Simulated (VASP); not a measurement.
# InAs (P1) in VASP: notebook, part 2 of 2

VASP 6.6.1.

## (4) Single point, r2SCAN

POSCAR reads:

```
InAs
1.0
    0.0000000000      5.6828672107      5.6828672107
    5.6828672107      0.0000000000      5.6828672107
    5.6828672107      5.6828672107      0.0000000000
In As
8 8
Direct
    0.0009537439     -0.0139704127      0.0036956697
   -0.0053304958     -0.0072967568      0.4961443573
    0.0171058018      0.4906741433      0.0108744403
    0.0192288498      0.5017030830      0.5042759040
    0.4975865870      0.0039581252      0.0193449004
    0.5133942765      0.0280398070      0.4730079730
    0.4857530359      0.4860201545     -0.0007376558
    0.4895318502      0.5193132957      0.4868171994
    0.2261816003      0.2656493534      0.2669680539
    0.2243091300      0.2423500231      0.7473458102
    0.2428861961      0.7796907504      0.2350104182
    0.2253415314      0.7450073780      0.7678470811
    0.7496540641      0.2447281361      0.2592000561
    0.7372714063      0.2375574600      0.7425597579
    0.7787334872      0.7482302229      0.2321629120
    0.7876950726      0.7238501882      0.7589854452
```

INCAR.step1 reads:

```
  PREC = Accurate
  ENCUT = 520
  ISMEAR = -1
  SIGMA = 0.086
  LREAL = Auto
  LASPH = T
  NELM = 100
  NBANDS = 86
  GGA = PE
  ALGO = Normal
  EDIFF = 1E-4
  LWAVE = T
  LCHARG = F
```

INCAR.step2 reads:

```
  PREC = Accurate
  ENCUT = 520
  EDIFF = 1E-6
  ISMEAR = -1
  SIGMA = 0.086
  LREAL = Auto
  LASPH = T
  NELM = 100
  ALGO = Normal
  ISIF = 2
  LWAVE = F
  LCHARG = T
  METAGGA = R2SCAN
  LMIXTAU = T
  LELF = T
  LVHAR = T
  NBANDS = 86
  ISTART = 1
```

KPOINTS reads:

```
Automatic mesh
0
Gamma
  2 2 2
```

Potentials or basis: VASP PAW PBE potentials, release 64 (In_d, As).

Started as:

```console
$ cat potpaw_PBE.64/In_d/POTCAR potpaw_PBE.64/As/POTCAR > POTCAR
$ cp INCAR.step1 INCAR
$ mpirun -np 1 vasp_std > vasp.out
$ cp INCAR.step2 INCAR
$ mpirun -np 1 vasp_std > vasp.out
```

OUTCAR:

```text
PREC = Accurate
   ENCUT = 520
   EDIFF = 1E-6
   ISMEAR = -1
   LREAL = Auto
   LASPH = T
   NELM = 100
   ISIF = 2
   METAGGA = R2SCAN
   ISTART = 1

 ion  position               nearest neighbor table
   1  0.001  0.986  0.004-  15 2.62  11 2.70  12 2.71  10 2.73  13 2.92  14 2.98   6 3.86   3 3.89
                             5 3.92   7 3.96   2 3.96   4 3.96
   2  0.995  0.993  0.496-  11 2.70  16 2.72  13 2.74  14 2.79  12 2.86   9 2.88   4 3.82   6 3.83
                             8 3.89   5 3.94   3 3.96   1 3.96
   3  0.017  0.491  0.011-  12 2.64   9 2.65  15 2.73  16 2.74  13 2.92  10 2.94   7 3.70   5 3.89
                             1 3.89   2 3.96   8 4.02   4 4.02   4 4.02
   4  0.019  0.502  0.504-  10 2.57   9 2.70  16 2.71  11 2.86  15 2.92  14 3.12   8 3.78   2 3.82
                             6 3.89   7 3.92   1 3.96   3 4.02   3 4.02
   5  0.498  0.004  0.019-  14 2.71  11 2.73  15 2.82   9 2.90  16 3.08  10 3.11   7 3.75   6 3.81
                             8 3.83   3 3.89   1 3.92   2 3.94
   6  0.513  0.028  0.473-  13 2.58  10 2.81   9 2.82  15 2.96  16 3.19  12 3.25   7 3.76   5 3.81
                             2 3.83   1 3.86   4 3.89   8 3.91
[... 215 lines left out ...]
  band No.  band energies     occupation
      1      -9.1914      2.00000
      2      -9.1795      2.00000
      3      -9.1562      2.00000
      4      -8.9475      2.00000
      5      -8.9355      2.00000
      6      -8.9190      2.00000
[... 685 lines left out ...]
     83      10.6078      0.00000
     84      10.7266      0.00000
 [bands above 84 left out]

------------------------ aborting loop because EDIFF is reached ----------------------------------------

  FORCE on cell =-STRESS in cart. coord.  units (eV):
  Direction    XX          YY          ZZ          XY          YZ          ZX
  --------------------------------------------------------------------------------------
  -------------------------------------------------------------------------------------
  Total        5.8945352      8.8040555      9.7678473     -0.1874420      0.4562581      0.2829932
  in kB       25.7292797     38.4291549     42.6360464     -0.8181725      1.9915384      1.2352477
  external PRESSURE =      35.5981603 kB  Pullay stress =       0.0000000 kB

 VOLUME and BASIS-vectors are now :
 -----------------------------------------------------------------------------
  energy-cutoff  :      520.00
  volume of cell :      367.06
      direct lattice vectors                 reciprocal lattice vectors
     0.000000000  5.682867211  5.682867211    -0.087983756  0.087983756  0.087983756
     5.682867211  0.000000000  5.682867211     0.087983756 -0.087983756  0.087983756
     5.682867211  5.682867211  0.000000000     0.087983756  0.087983756 -0.087983756

 POSITION                                       TOTAL-FORCE (eV/Angst)
 -----------------------------------------------------------------------------------
      5.62448      0.02642      5.60890         0.310915     -0.559665      0.665091
      8.46092      8.47210     11.29398         0.322066      0.182238      0.012884
      2.85023      0.15901      2.88565        -0.455386     -0.582569     -0.430090
      5.71684      2.97501      2.96039         0.333298     -0.837211     -0.200419
      0.13243      2.93765      2.85021        -0.325897     -0.124667      0.039898
      2.84739      5.60559      3.07690         0.039184      0.351986     -1.060597
[... 8 lines left out ...]
      5.57144      5.74479      8.67753         0.902954      0.131047     -0.646263
      8.42676      8.78958      8.58991        -0.067945     -0.197688     -0.446652
 -----------------------------------------------------------------------------------
    total drift:                                0.029215      0.037039      0.020324

  FREE ENERGIE OF THE ION-ELECTRON SYSTEM (eV)
  ---------------------------------------------------
  free  energy   TOTEN  =      -297.8077178172 eV

  energy  without entropy=     -297.5209008418  energy(sigma->0) =     -297.66430933
```

OUTCAR.step1:

```text
PREC = Accurate
   ENCUT = 520
   ISMEAR = -1
   LREAL = Auto
   LASPH = T
   NELM = 100
[... 952 lines left out ...]
      0.13243      2.93765      2.85021        -0.289934     -0.149324     -0.000825
      2.84739      5.60559      3.07690        -0.033165      0.338624     -1.155648
[... 8 lines left out ...]
      5.57144      5.74479      8.67753         0.689229      0.214226     -0.503475
      8.42676      8.78958      8.58991         0.028804     -0.065624     -0.374283
 -----------------------------------------------------------------------------------
    total drift:                                0.029077      0.033727      0.019719

  FREE ENERGIE OF THE ION-ELECTRON SYSTEM (eV)
  ---------------------------------------------------
  free  energy   TOTEN  =       -55.5250944561 eV

  energy  without entropy=      -55.1659706341  energy(sigma->0) =      -55.34553255
```

OSZICAR.step1:

```text
N       E                     dE             d eps       ncg     rms          rms(c)
DAV:   1     0.161829700443E+04    0.16183E+04   -0.61973E+04  1376   0.200E+03
DAV:   2     0.223991216105E+03   -0.13943E+04   -0.13633E+04  1376   0.552E+02
DAV:   3    -0.349360300656E+02   -0.25893E+03   -0.24625E+03  1562   0.231E+02
DAV:   4    -0.568077781911E+02   -0.21872E+02   -0.21022E+02  1680   0.653E+01
DAV:   5    -0.575708362258E+02   -0.76306E+00   -0.75889E+00  1848   0.116E+01    0.144E+01
DAV:   6    -0.555577869737E+02    0.20130E+01   -0.43186E+00  1792   0.168E+01    0.609E+00
DAV:   7    -0.555265892306E+02    0.31198E-01   -0.16265E+00  1928   0.666E+00    0.217E+00
DAV:   8    -0.555228626186E+02    0.37266E-02   -0.16539E-01  1832   0.285E+00    0.143E+00
DAV:   9    -0.555245136442E+02   -0.16510E-02   -0.27238E-02  1640   0.973E-01    0.648E-01
DAV:  10    -0.555247632213E+02   -0.24958E-03   -0.56681E-03  1928   0.719E-01    0.335E-01
DAV:  11    -0.555250773590E+02   -0.31414E-03   -0.13586E-03  1552   0.277E-01    0.122E-01
DAV:  12    -0.555250944561E+02   -0.17097E-04   -0.20197E-04   928   0.127E-01
   1 F= -.55525094E+02 E0= -.55345533E+02  d E =-.359124E+00
```

Run time: 14 min. Hardware: 1 thread of Intel Xeon 6975P-C (Granite Rapids), shared host; peak memory 0.6 GiB.

What came out:

```
Free energy   : -297.8077 eV
Pressure      : 3.6 GPa
Largest force : 1.118 eV/Å
```

Forces on the atoms (eV/Å):
```
In   0.311 -0.560  0.665
In   0.322  0.182  0.013
In  -0.455 -0.583 -0.430
In   0.333 -0.837 -0.200
In  -0.326 -0.125  0.040
In   0.039  0.352 -1.061
In  -0.058  0.110  0.719
In  -0.074  0.410 -0.068
As  -0.279  0.318 -0.259
As  -0.241  0.893  0.007
As  -0.152  0.577  0.526
As  -0.717  0.169  0.599
As   0.086 -0.535  0.765
As   0.375 -0.305 -0.224
As   0.903  0.131 -0.646
As  -0.068 -0.198 -0.447
```

Stress tensor (GPa, compression positive):
```
 2.57 -0.08  0.12
-0.08  3.84  0.20
 0.12  0.20  4.26
```

Levels at points of the mesh, in eV from the Fermi level:
```
           k point  band 69  band 70  band 71  band 72  band 73  band 74  band 75  band 76
(0.00, 0.00, 0.00)    -0.19    -0.09    -0.06    -0.04     0.00     0.05     0.09     0.15
(0.50, 0.00, 0.00)    -0.56    -0.52    -0.46    -0.20     0.24     0.27     0.39     0.55
(0.00, 0.50, 0.00)    -0.60    -0.41    -0.36    -0.09    -0.02     0.13     0.36     0.50
(0.00, 0.00, 0.50)    -0.74    -0.54    -0.35    -0.19     0.09     0.13     0.31     0.47
(0.50, 0.50, 0.50)    -0.61    -0.52    -0.45    -0.29     0.13     0.18     0.45     0.54
(0.50, 0.50, 0.00)    -0.40    -0.34    -0.25    -0.12     0.59     0.94     1.80     1.92
(0.00, 0.50, 0.50)    -0.55    -0.43    -0.13    -0.07     0.66     0.84     1.77     2.00
(0.50, 0.00, 0.50)    -0.56    -0.32    -0.26    -0.05     0.72     0.78     1.75     1.93
```

Caveat: the k points lie up to 0.48 Å⁻¹ apart; the PAW data sets were made with another functional, which shifts forces and pressure a little; spin-orbit coupling is left out, which moves the levels of the heavy elements.
